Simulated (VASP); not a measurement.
# MgReO3 (Pm-3m) in VASP: single point with PBEsol

Aim: the single point of MgReO3 with PBEsol.

All numbers are computed with VASP 6.6.1; they aren't measurements. Logs are shortened: lines on timing, memory, paths and dates and some standing lists are left out, and cuts for length are marked.

## 1. The cell of the first run

The structure is cubic, space group Pm-3m (No. 221). The conventional cell has a = 3.852 Å, b = 3.852 Å, c = 3.852 Å, α = 90.00°, β = 90.00°, γ = 90.00°. Within 3.6 Å of Mg (site symmetry m-3m) lie 12 O at 2.72 Å and 8 Re at 3.34 Å. Re (site symmetry m-3m) has 6 O at 1.93 Å within 2.6 Å. Within 2.6 Å of O (site symmetry 4/mmm) lie 2 Re at 1.93 Å.

## 2. Single point, PBEsol

INCAR reads:

```
ALGO     = Normal         # electronic algorithm
EDIFF    = 1E-6           # SCF threshold, eV
ENCUT    = 840            # plane-wave cutoff, eV
GGA      = PS             # functional
GGA_COMPAT= F            
ISIF     = 2              # what is computed and relaxed
ISMEAR   = -1             # smearing method
LASPH    = T              # aspherical terms in the spheres
LCHARG   = F              # write CHGCAR
LREAL    = F              # projectors in reciprocal space
LWAVE    = F              # write WAVECAR
NBANDS   = 30             # bands
NELM     = 120            # most SCF steps
PREC     = Accurate       # precision mode
SIGMA    = 0.1            # smearing width, eV
```

KPOINTS reads:

```
k-points
0
Gamma
  7 7 7
```

POSCAR reads:

```
MgReO3
1.0
    3.8518557300      0.0000000000      0.0000000000
    0.0000000000      3.8518557300      0.0000000000
    0.0000000000      0.0000000000      3.8518557300
Mg Re O
1 1 3
Direct
    0.0000000000      0.0000000000      0.0000000000
    0.5000000000      0.5000000000      0.5000000000
    0.5000000000      0.5000000000      0.0000000000
    0.0000000000      0.5000000000      0.5000000000
    0.5000000000      0.0000000000      0.5000000000
```

Potentials or basis: VASP PAW PBE potentials, release 64 (Mg_sv, Re_sv_GW, O).

On the command line:

```bash
cat potpaw_PBE.64/Mg_sv/POTCAR potpaw_PBE.64/Re_sv_GW/POTCAR potpaw_PBE.64/O/POTCAR > POTCAR
mpirun -np 1 vasp_std > vasp.out
```

OUTCAR:

```text
EDIFF = 1E-6
   ENCUT = 840
   GGA = PS
   ISIF = 2
   ISMEAR = -1
   LASPH = T
   LREAL = F
   NELM = 120
   PREC = Accurate

 ion  position               nearest neighbor table
   1  0.000  0.000  0.000-
   2  0.500  0.500  0.500-   3 1.93   4 1.93   5 1.93   3 1.93   5 1.93   4 1.93
   3  0.500  0.500  0.000-   2 1.93   2 1.93
   4  0.000  0.500  0.500-   2 1.93   2 1.93
   5  0.500  0.000  0.500-   2 1.93   2 1.93

  LATTYP: Found a simple cubic cell.
 ALAT       =     3.8518557300

  Lattice vectors:

 A1 = (   3.8518557300,   0.0000000000,   0.0000000000)
 A2 = (   0.0000000000,   3.8518557300,   0.0000000000)
 A3 = (   0.0000000000,   0.0000000000,   3.8518557300)

Analysis of symmetry for initial positions (statically):
=====================================================================
 Subroutine PRICEL returns:
 Original cell was already a primitive cell.

 Routine SETGRP: Setting up the symmetry group for a
 simple cubic supercell.

 Subroutine GETGRP returns: Found 48 space group operations
 (whereof 48 operations were pure point group operations)
 out of a pool of 48 trial point group operations.

The static configuration has the point symmetry O_h .

Analysis of symmetry for dynamics (positions and initial velocities):
=====================================================================
 Subroutine PRICEL returns:
 Original cell was already a primitive cell.

 Routine SETGRP: Setting up the symmetry group for a
 simple cubic supercell.

 Subroutine GETGRP returns: Found 48 space group operations
 (whereof 48 operations were pure point group operations)
 out of a pool of 48 trial point group operations.

The dynamic configuration has the point symmetry O_h .

 Subroutine INISYM returns: Found 48 space group operations
 (whereof 48 operations are pure point group operations),
 and found     1 'primitive' translations

----------------------------------------------------------------------------------------

                                     Primitive cell

  volume of cell :      57.1492

  direct lattice vectors                    reciprocal lattice vectors
     3.851855730  0.000000000  0.000000000     0.259615123  0.000000000  0.000000000
[... 83 lines left out ...]
   LSORBIT =      F    spin-orbit coupling
   LASPH  =      T    aspherical Exc in radial PAW
   ENCUT  =  840.0 eV  61.74 Ry    7.86 a.u.   9.10  9.10  9.10*2*pi/ulx,y,z
   NELM   =    120;   NELMIN=  2; NELMDL= -5     # of ELM steps
   EDIFF  = 0.1E-05   stopping-criterion for ELM
   LREAL  =      F    real-space projection
   EDIFFG = 0.1E-04   stopping-criterion for IOM
   NSW    =      0    number of steps for IOM
   IBRION =     -1    ionic relax: 0-MD 1-quasi-New 2-CG
   NFREE  =      0    steps in history (QN), initial steepest desc. (CG)
   ISIF   =      2    stress and relaxation
   ISYM   =      2    0-nonsym 1-usesym 2-fastsym
   POTIM  = 0.5000    time-step for ionic-motion
   TEBEG  =    0.0;   TEEND  =   0.0 temperature during run
   PSTRESS=    0.0 pullay stress
   NELECT =      43.0000    total number of electrons
   NUPDOWN=      -1.0000    fix difference up-down
   EMIN   =  10.00;   EMAX   =-10.00  energy-range for DOS
   EFERMI =   0.00;   METHOD = LEGACY
   ISMEAR =    -1;   SIGMA  =   0.10  broadening in eV -4-tet -1-fermi 0-gaus
   EFERMI_NEDOS =   21; number of points for ismear=-14 and -15
   IALGO  =     38    algorithm
   IMIX   =      4    mixing-type and parameters
     AMIX     =   0.40;   BMIX     =  1.00
     AMIX_MAG =   1.60;   BMIX_MAG =  1.00
  volume/ion in A,a.u.               =      11.43        77.13
  Fermi-wavevector in a.u.,A,eV,Ry     =   1.488999  2.813799 30.165708  2.217117
  Thomas-Fermi vector in A             =   2.601963
   LORBIT       =      0    0 simple, 1 ext, 2 COOP (PROOUT), +10 PAW based schemes
   GGA     = PS    functional components
   LHFCALC =     F    Hartree Fock is set to
   AEXX    =    0.0000 exact exchange contribution
   IVDW    =     0    specifies the selected vdW correction
   LEPSILON=     F    determine dielectric tensor
   LRPA    =     F    only Hartree local field effects (RPA)
 non-spin polarized calculation
  energy-cutoff  :      840.00
  volume of cell :       57.15
 maximum number of plane-waves:      3173
   NGX = 19   NGY = 19   NGZ = 19

 number of electron      42.9999994 magnetization

 Free energy of the ion-electron system (eV)
  ---------------------------------------------------
  ext. energy  EPLUGINS =         0.00000000
  ---------------------------------------------------
  free energy    TOTEN  =       -39.70300270 eV

  energy without entropy =      -39.64327843  energy(sigma->0) =      -39.67314056

 E-fermi :   7.7427     XC(G=0): -11.4617

 val. band max:        7.6709829372   @ k =   0.2857   0.0000   0.0000
 cond. band min:       7.7900980803   @ k =   0.2857   0.2857   0.1429
 fundamental gap:      0.1191151430
 Fermi energy:         7.7427438705

 k-point     1 :       0.0000    0.0000    0.0000
  band No.  band energies     occupation
      1     -74.4929      2.00000
      2     -70.5397      2.00000
      3     -37.4843      2.00000
      4     -37.4843      2.00000
      5     -37.4843      2.00000
      6     -36.2274      2.00000
[... 649 lines left out ...]
     29      15.4891      0.00000
     30      15.9957      0.00000

------------------------ aborting loop because EDIFF is reached ----------------------------------------

  FORCE on cell =-STRESS in cart. coord.  units (eV):
  Direction    XX          YY          ZZ          XY          YZ          ZX
  --------------------------------------------------------------------------------------
  -------------------------------------------------------------------------------------
  Total        1.2081023      1.2081023      1.2081023     -0.0000000     -0.0000000      0.0000000
  in kB       33.8691480     33.8691480     33.8691480     -0.0000000     -0.0000000      0.0000000
  external PRESSURE =      33.8691480 kB  Pullay stress =       0.0000000 kB

 VOLUME and BASIS-vectors are now :
 -----------------------------------------------------------------------------
  energy-cutoff  :      840.00
  volume of cell :       57.15
      direct lattice vectors                 reciprocal lattice vectors
     3.851855730  0.000000000  0.000000000     0.259615123  0.000000000  0.000000000
     0.000000000  3.851855730  0.000000000     0.000000000  0.259615123  0.000000000
     0.000000000  0.000000000  3.851855730     0.000000000  0.000000000  0.259615123

 POSITION                                       TOTAL-FORCE (eV/Angst)
 -----------------------------------------------------------------------------------
      0.00000      0.00000      0.00000         0.000000      0.000000      0.000000
      1.92593      1.92593      1.92593         0.000000      0.000000      0.000000
      1.92593      1.92593      0.00000         0.000000      0.000000      0.000000
      0.00000      1.92593      1.92593         0.000000      0.000000      0.000000
      1.92593      0.00000      1.92593         0.000000      0.000000      0.000000
 -----------------------------------------------------------------------------------
    total drift:                                0.000000      0.000000      0.000000

  FREE ENERGIE OF THE ION-ELECTRON SYSTEM (eV)
  ---------------------------------------------------
  free  energy   TOTEN  =       -39.7030027005 eV

  energy  without entropy=      -39.6432784267  energy(sigma->0) =      -39.67314056
```

OSZICAR:

```text
N       E                     dE             d eps       ncg     rms          rms(c)
DAV:   1     0.559381413375E+03    0.55938E+03   -0.34424E+04  1200   0.217E+03
DAV:   2    -0.113600421101E+02   -0.57074E+03   -0.55488E+03  1544   0.524E+02
DAV:   3    -0.463783844617E+02   -0.35018E+02   -0.34468E+02  1560   0.130E+02
[... 13 lines left out ...]
DAV:  72    -0.397029996191E+02    0.12607E-04   -0.39503E-06  1412   0.965E-03    0.905E+00
DAV:  73    -0.397029979451E+02    0.16740E-05   -0.15005E-07   642   0.332E-03    0.122E+01
DAV:  74    -0.397029997473E+02   -0.18021E-05   -0.76313E-08   618   0.251E-03    0.667E+00
DAV:  75    -0.397030017183E+02   -0.19710E-05   -0.10878E-07   636   0.225E-03    0.129E+00
DAV:  76    -0.397030027005E+02   -0.98220E-06   -0.88749E-08   618   0.185E-03
   1 F= -.39703003E+02 E0= -.39673141E+02  d E =-.597243E-01
```

stdout:

```text
POSCAR found type information on POSCAR MgReO
 POSCAR found :  3 types and       5 ions
 scaLAPACK will be used
 -----------------------------------------------------------------------------
|                                                                             |
|                                                                             |
|     You enforced a specific xc type in the INCAR file but a different       |
|     I HOPE YOU KNOW WHAT YOU ARE DOING!                                     |
|                                                                             |
 -----------------------------------------------------------------------------

 LDA part: xc-table for (Slater+PW92), standard interpolation
 POSCAR, INCAR and KPOINTS ok, starting setup
 FFT: planning ... GRIDC
 FFT: planning ... GRID_SOFT
 FFT: planning ... GRID
 WAVECAR not read
 entering main loop
```

Wall time 4.3 min (1 thread of AMD EPYC 7R13 (Zen 3), shared host); peak memory 0.23 GiB.

Results:

| Item | Value |
| --- | --- |
| Free energy | -39.7030 eV |
| Pressure | 3.4 GPa |
| Band gap on the k mesh | zero (an odd number of electrons rules out a gap without spin polarisation) |

Levels at points of the mesh, in eV from the Fermi level:
```tsv
k point	band 17	band 18	band 19	band 20	band 21	band 22	band 23	band 24	band 25	band 26
(0.00, 0.00, 0.00)	-4.92	-4.59	-4.59	-4.59	-2.73	-2.73	-2.73	-1.68	1.84	1.84
```

Caveat: the cell stands under pressure; the PAW data sets were made with another functional, which shifts forces and pressure a little; spin-orbit coupling is left out, which moves the levels of the heavy elements; an odd number of electrons without spin polarisation forces a metal; a magnetic or distorted state may lie lower.

The gap in the log of VASP goes by the Fermi energy; the results here count the filled bands.